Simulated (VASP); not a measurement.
# SrO in VASP: single point with PBEsol

Aim: the single point of SrO with PBEsol.

Everything below comes from runs of VASP 6.6.1. Logs are shortened: lines on timing, memory, paths and dates and some standing lists are left out, and cuts for length are marked.

**1. The cell of the first run**

The cell holds a slab with vacuum, 10 atoms: a = 3.649 Å, b = 5.160 Å, c = 25.297 Å, α = 90.00°, β = 90.00°, γ = 90.00°.

**2. Single point, PBEsol**

The input, INCAR:

```
PREC     = Accurate       # precision mode
ENCUT    = 520            # plane-wave cutoff, eV
EDIFF    = 1E-6           # SCF threshold, eV
ISMEAR   = 0              # smearing method
SIGMA    = 0.01           # smearing width, eV
LREAL    = F              # projectors in reciprocal space
LASPH    = T              # aspherical terms in the spheres
NELM     = 80             # most SCF steps
ALGO     = Normal         # electronic algorithm
ISIF     = 2              # what is computed and relaxed
LWAVE    = F              # write WAVECAR
LCHARG   = F              # write CHGCAR
LDIPOL   = T            
IDIPOL   = 3            
DIPOL    = 0.5 0.5 0.500
GGA      = PS             # functional
NBANDS   = 51             # bands
EFIELD   = -0.05
```

The input, KPOINTS:

```
regular mesh
0
Gamma
  8 6 1
```

The input, POSCAR:

```
SrO
1.0
    3.6486709900      0.0000000000      0.0000000000
    0.0000000000      5.1600000000      0.0000000000
    0.0000000000      0.0000000000     25.2973419818
Sr O
5 5
Direct
    0.5000000000      0.5000000000      0.3615128791
    0.0000000000      0.0000000000      0.4264643980
    0.5000000000      0.5000000000      0.4999999995
    0.0000000000      0.0000000000      0.5735356030
    0.5000000000      0.5000000000      0.6384871198
    0.5000000000      0.0000000000      0.3649165741
    0.0000000000      0.5000000000      0.4248371372
    0.5000000000      0.0000000000      0.5000000005
    0.0000000000      0.5000000000      0.5751628622
    0.5000000000      0.0000000000      0.6350834264
```

Potentials or basis: VASP PAW PBE potentials, release 64 (Sr_sv, O).

The run is started by

```console
$ cat potpaw_PBE.64/Sr_sv/POTCAR potpaw_PBE.64/O/POTCAR > POTCAR
$ mpirun -np 1 vasp_std > vasp.out
```

OUTCAR:

```text
PREC = Accurate
   ENCUT = 520
   EDIFF = 1E-6
   ISMEAR = 0
   LREAL = F
   LASPH = T
   NELM = 80
   ISIF = 2
   GGA = PS

 ion  position               nearest neighbor table
   1  0.500  0.500  0.362-   7 2.43   7 2.43   6 2.58   6 2.58   3 3.50   2 3.56   2 3.56   2 3.56
                             2 3.56   3 5.06   3 5.06
   2  0.000  0.000  0.426-   6 2.40   6 2.40   7 2.58   7 2.58   8 2.61   8 2.61   1 3.56   1 3.56
                             1 3.56   1 3.56   3 3.67   3 3.67   3 3.67   3 3.67   4 3.72
   3  0.500  0.500  0.500-   8 2.58   8 2.58   7 2.64   7 2.64   9 2.64   9 2.64   5 3.50   1 3.50
                             2 3.67   2 3.67   2 3.67   2 3.67   4 3.67   4 3.67   4 3.67   4 3.67
   4  0.000  0.000  0.574-  10 2.40  10 2.40   9 2.58   9 2.58   8 2.61   8 2.61   5 3.56   5 3.56
                             5 3.56   5 3.56   3 3.67   3 3.67   3 3.67   3 3.67   2 3.72
   5  0.500  0.500  0.638-   9 2.43   9 2.43  10 2.58  10 2.58   3 3.50   4 3.56   4 3.56   4 3.56
                             4 3.56   3 5.06   3 5.06
   6  0.500  0.000  0.365-   2 2.40   2 2.40   1 2.58   1 2.58
   7  0.000  0.500  0.425-   1 2.43   1 2.43   2 2.58   2 2.58   3 2.64   3 2.64
   8  0.500  0.000  0.500-   3 2.58   3 2.58   4 2.61   2 2.61   2 2.61   4 2.61
   9  0.000  0.500  0.575-   5 2.43   5 2.43   4 2.58   4 2.58   3 2.64   3 2.64
  10  0.500  0.000  0.635-   4 2.40   4 2.40   5 2.58   5 2.58

  LATTYP: Found a simple orthorhombic cell.
 ALAT       =     3.6486709900
 B/A-ratio  =     1.4142135627
 C/A-ratio  =     6.9333031263

  Lattice vectors:

 A1 = (   3.6486709900,   0.0000000000,   0.0000000000)
 A2 = (   0.0000000000,   5.1600000000,   0.0000000000)
 A3 = (   0.0000000000,   0.0000000000,  25.2973419818)

Analysis of symmetry for initial positions (statically):
=====================================================================
 Subroutine PRICEL returns:
 Original cell was already a primitive cell.

 Routine SETGRP: Setting up the symmetry group for a
 simple orthorhombic supercell.

 Subroutine GETGRP returns: Found  8 space group operations
 (whereof  8 operations were pure point group operations)
 out of a pool of  8 trial point group operations.

The static configuration has the point symmetry D_2h.

Analysis of symmetry for dynamics (positions and initial velocities):
=====================================================================
 An external electric field (EFIELD) may reduce the allowed symmetry operations
 Subroutine PRICEL returns:
 Original cell was already a primitive cell.

 Routine SETGRP: Setting up the symmetry group for a
 simple orthorhombic supercell.

 Subroutine GETGRP returns: Found  4 space group operations
 (whereof  4 operations were pure point group operations)
 out of a pool of  8 trial point group operations.

The dynamic configuration has the point symmetry C_2v.

 Subroutine INISYM returns: Found  4 space group operations
 (whereof  4 operations are pure point group operations),
 and found     1 'primitive' translations

----------------------------------------------------------------------------------------

                                     Primitive cell

  volume of cell :     476.2767

  direct lattice vectors                    reciprocal lattice vectors
     3.648670990  0.000000000  0.000000000     0.274072396  0.000000000  0.000000000
     0.000000000  5.160000000  0.000000000     0.000000000  0.193798450  0.000000000
     0.000000000  0.000000000 25.297341982     0.000000000  0.000000000  0.039529845

  length of vectors
     3.648670990  5.160000000 25.297341982     0.274072396  0.193798450  0.039529845

  position of ions in fractional coordinates (direct lattice)
     0.500000000  0.500000000  0.361512879
     0.000000000  0.000000000  0.426464398
     0.500000000  0.500000000  0.499999999
     0.000000000  0.000000000  0.573535603
     0.500000000  0.500000000  0.638487120
     0.500000000  0.000000000  0.364916574
     0.000000000  0.500000000  0.424837137
     0.500000000  0.000000000  0.500000001
     0.000000000  0.500000000  0.575162862
     0.500000000  0.000000000  0.635083426

  ion indices of the primitive-cell ions
   primitive index   ion index
                 1           1
                 2           2
                 3           3
                 4           4
                 5           5
                 6           6
                 7           7
                 8           8
                 9           9
                10          10

----------------------------------------------------------------------------------------

 KPOINTS: regular mesh

Automatic generation of k-mesh.
 Grid dimensions read from file:
 generate k-points for:    8    6    1

 Generating k-lattice:

  Cartesian coordinates                     Fractional coordinates (reciprocal lattice)
     0.034259049  0.000000000  0.000000000     0.125000000  0.000000000  0.000000000
     0.000000000  0.032299742  0.000000000     0.000000000  0.166666667  0.000000000
     0.000000000  0.000000000  0.039529845     0.000000000  0.000000000  1.000000000

  Length of vectors
     0.034259049  0.032299742  0.039529845

  Shift w.r.t. Gamma in fractional coordinates (k-lattice)
     0.000000000  0.000000000  0.000000000

 Subroutine IBZKPT returns following result:
 ===========================================

 Found     20 irreducible k-points:

 Following reciprocal coordinates:
            Coordinates               Weight
  0.000000  0.000000  0.000000      1.000000
  0.125000  0.000000  0.000000      2.000000
  0.250000  0.000000  0.000000      2.000000
  0.375000  0.000000  0.000000      2.000000
  0.500000  0.000000  0.000000      1.000000
  0.000000  0.166667  0.000000      2.000000
[... 12 lines left out ...]
  0.375000  0.500000  0.000000      2.000000
  0.500000  0.500000  0.000000      1.000000
   k-points           NKPTS =     20   k-points in BZ     NKDIM =     20   number of bands    NBANDS=     51
   number of dos      NEDOS =    301   number of ions     NIONS =     10
   total plane-waves  NPLWV = 215040
   dimension x,y,z NGX =    28 NGY =   40 NGZ =  192
   dimension x,y,z NGXF=    56 NGYF=   80 NGZF=  384
   ions per type =               5   5
   NGX,Y,Z   is equivalent  to a cutoff of  12.76, 12.89, 12.62 a.u.
   NGXF,Y,Z  is equivalent  to a cutoff of  25.52, 25.77, 25.24 a.u.
 SYSTEM =  unknown system
   PREC   = accura    normal or accurate (medium, high low for compatibility)
   ISTART =      0    job   : 0-new  1-cont  2-samecut
   ICHARG =      2    charge: 1-file 2-atom 10-const
   ISPIN  =      1    spin polarized calculation?
   LNONCOLLINEAR =      F non collinear calculations
   LSORBIT =      F    spin-orbit coupling
   LASPH  =      T    aspherical Exc in radial PAW
   ENCUT  =  520.0 eV  38.22 Ry    6.18 a.u.   6.78  9.59 47.04*2*pi/ulx,y,z
   NELM   =     80;   NELMIN=  2; NELMDL= -5     # of ELM steps
   EDIFF  = 0.1E-05   stopping-criterion for ELM
   LREAL  =      F    real-space projection
   EDIFFG = 0.1E-04   stopping-criterion for IOM
   NSW    =      0    number of steps for IOM
   IBRION =     -1    ionic relax: 0-MD 1-quasi-New 2-CG
   NFREE  =      0    steps in history (QN), initial steepest desc. (CG)
   ISIF   =      2    stress and relaxation
   ISYM   =      2    0-nonsym 1-usesym 2-fastsym
   POTIM  = 0.5000    time-step for ionic-motion
   TEBEG  =    0.0;   TEEND  =   0.0 temperature during run
   PSTRESS=    0.0 pullay stress
   NELECT =      80.0000    total number of electrons
   NUPDOWN=      -1.0000    fix difference up-down
   EMIN   =  10.00;   EMAX   =-10.00  energy-range for DOS
   EFERMI =   0.00;   METHOD = LEGACY
   ISMEAR =     0;   SIGMA  =   0.01  broadening in eV -4-tet -1-fermi 0-gaus
   EFERMI_NEDOS =   21; number of points for ismear=-14 and -15
   IALGO  =     38    algorithm
   IMIX   =      4    mixing-type and parameters
     AMIX     =   0.40;   BMIX     =  1.00
     AMIX_MAG =   1.60;   BMIX_MAG =  1.00
  volume/ion in A,a.u.               =      47.63       321.41
  Fermi-wavevector in a.u.,A,eV,Ry     =   0.903272  1.706936 11.100990  0.815900
  Thomas-Fermi vector in A             =   2.026577
   LORBIT       =      0    0 simple, 1 ext, 2 COOP (PROOUT), +10 PAW based schemes
   GGA     = PS    functional components
   LHFCALC =     F    Hartree Fock is set to
   AEXX    =    0.0000 exact exchange contribution
   IVDW    =     0    specifies the selected vdW correction
   LEPSILON=     F    determine dielectric tensor
   LRPA    =     F    only Hartree local field effects (RPA)
 non-spin polarized calculation
 Gauss-broadening in eV      SIGMA  =   0.01
  energy-cutoff  :      520.00
  volume of cell :      476.28
 maximum number of plane-waves:     12889
 NGX is ok and might be reduce to    28
   NGX = 13   NGY = 19   NGZ = 95

 dipolmoment           0.000000      0.000000      0.000000 electrons x Angstroem

 number of electron      80.0000011 magnetization

 dipolmoment           0.000000      0.000000     -0.041385 electrons x Angstroem

 Free energy of the ion-electron system (eV)
  ---------------------------------------------------
  ext. energy  EPLUGINS =         0.00000000
  ---------------------------------------------------
  free energy    TOTEN  =       -60.17002518 eV

  energy without entropy =      -60.17002518  energy(sigma->0) =      -60.17002518

 E-fermi :  -1.1228     XC(G=0):  -4.2248

 val. band max:       -1.1712123080   @ k =   0.0000   0.0000   0.0000
 cond. band min:       0.4803319878   @ k =   0.0000   0.0000   0.0000
 fundamental gap:      1.6515442958
 Fermi energy:        -1.1228315783

 k-point     1 :       0.0000    0.0000    0.0000
  band No.  band energies     occupation
      1     -35.2786      2.00000
      2     -35.2041      2.00000
      3     -34.7167      2.00000
      4     -33.3961      2.00000
      5     -33.3442      2.00000
      6     -18.7699      2.00000
[... 43 lines left out ...]
     50       3.8080      0.00000
     51       4.1316      0.00000

 k-point     2 :       0.1250    0.0000    0.0000
  band No.  band energies     occupation
      1     -35.2720      2.00000
      2     -35.1975      2.00000
      3     -34.7103      2.00000
      4     -33.3894      2.00000
      5     -33.3374      2.00000
      6     -18.7382      2.00000
[... 43 lines left out ...]
     50       3.4980      0.00000
     51       3.7780      0.00000

 k-point     3 :       0.2500    0.0000    0.0000
  band No.  band energies     occupation
      1     -35.2559      2.00000
      2     -35.1813      2.00000
      3     -34.6948      2.00000
      4     -33.3731      2.00000
      5     -33.3211      2.00000
      6     -18.6877      2.00000
[... 43 lines left out ...]
     50       3.5277      0.00000
     51       3.8918      0.00000
[... 811 lines left out ...]
 k-point    19 :       0.3750    0.5000    0.0000
  band No.  band energies     occupation
      1     -35.2382      2.00000
      2     -35.1637      2.00000
      3     -34.6775      2.00000
      4     -33.3551      2.00000
      5     -33.3029      2.00000
      6     -18.9959      2.00000
[... 43 lines left out ...]
     50       4.5183      0.00000
     51       4.7342      0.00000

 k-point    20 :       0.5000    0.5000    0.0000
  band No.  band energies     occupation
      1     -35.2317      2.00000
      2     -35.1571      2.00000
      3     -34.6713      2.00000
      4     -33.3476      2.00000
      5     -33.2956      2.00000
      6     -19.0623      2.00000
[... 43 lines left out ...]
     50       4.5632      0.00000
     51       4.5968      0.00000

------------------------ aborting loop because EDIFF is reached ----------------------------------------

 vacuum level on the upper side and lower side of the slab       (xc-potential included)         0.281        -0.569

  FORCE on cell =-STRESS in cart. coord.  units (eV):
  Direction    XX          YY          ZZ          XY          YZ          ZX
  --------------------------------------------------------------------------------------
  -------------------------------------------------------------------------------------
  Total        3.6126203     -8.9733659      0.6079911      0.0000000      0.0000000      0.0000000
  in kB       12.1527233    -30.1860762      2.0452599      0.0000000      0.0000000      0.0000000
  external PRESSURE =      -5.3293644 kB  Pullay stress =       0.0000000 kB

 VOLUME and BASIS-vectors are now :
 -----------------------------------------------------------------------------
  energy-cutoff  :      520.00
  volume of cell :      476.28
      direct lattice vectors                 reciprocal lattice vectors
     3.648670990  0.000000000  0.000000000     0.274072396  0.000000000  0.000000000
     0.000000000  5.160000000  0.000000000     0.000000000  0.193798450  0.000000000
     0.000000000  0.000000000 25.297341982     0.000000000  0.000000000  0.039529845

 POSITION                                       TOTAL-FORCE (eV/Angst)
 -----------------------------------------------------------------------------------
      1.82434      2.58000      9.14531         0.000000      0.000000     -0.048595
      0.00000      0.00000     10.78842         0.000000      0.000000      0.062570
      1.82434      2.58000     12.64867         0.000000      0.000000      0.031605
      0.00000      0.00000     14.50893         0.000000      0.000000     -0.008112
      1.82434      2.58000     16.15203         0.000000      0.000000      0.104622
      1.82434      0.00000      9.23142         0.000000      0.000000     -0.094781
      0.00000      2.58000     10.74725         0.000000      0.000000      0.007116
      1.82434      0.00000     12.64867         0.000000      0.000000     -0.032347
      0.00000      2.58000     14.55009         0.000000      0.000000     -0.058456
      1.82434      0.00000     16.06592         0.000000      0.000000      0.036378
 -----------------------------------------------------------------------------------
    total drift:                                0.000000     -0.000000     -0.000033

  FREE ENERGIE OF THE ION-ELECTRON SYSTEM (eV)
  ---------------------------------------------------
  free  energy   TOTEN  =       -60.1700251826 eV

  energy  without entropy=      -60.1700251826  energy(sigma->0) =      -60.17002518

 vacuum level on the upper side and lower side of the slab         2.226         1.384
```

Wall time 13 min (1 thread of AMD EPYC 7R13 (Zen 3), shared host); peak memory 0.69 GiB.

Results:

```
Free energy            : -60.1700 eV
Largest force          : 0.105 eV/Å
Band gap on the k mesh : 1.65 eV
```

Forces on the atoms (eV/Å):
```
Sr   0.000  0.000 -0.049
Sr   0.000  0.000  0.063
Sr   0.000  0.000  0.032
Sr   0.000  0.000 -0.008
Sr   0.000  0.000  0.105
O    0.000  0.000 -0.095
O    0.000  0.000  0.007
O    0.000  0.000 -0.032
O    0.000  0.000 -0.058
O    0.000  0.000  0.036
```

Levels at points of the mesh, in eV from the valence-band top:
```csv
k point,band 36,band 37,band 38,band 39,band 40,band 41,band 42,band 43,band 44,band 45
"(0.00, 0.00, 0.00)",-0.46,-0.38,-0.33,-0.31,0.00,1.65,1.94,2.60,3.04,3.55
"(0.50, 0.00, 0.00)",-0.52,-0.36,-0.36,-0.28,-0.17,2.66,2.98,3.49,3.63,3.75
"(0.00, 0.50, 0.00)",-1.30,-1.01,-0.44,-0.41,-0.12,2.39,2.59,3.02,3.75,4.02
"(0.50, 0.50, 0.00)",-1.23,-0.85,-0.58,-0.45,-0.36,3.67,3.80,4.75,4.87,4.97
```

Caveat: the PAW data sets were made with another functional, which shifts forces and pressure a little.
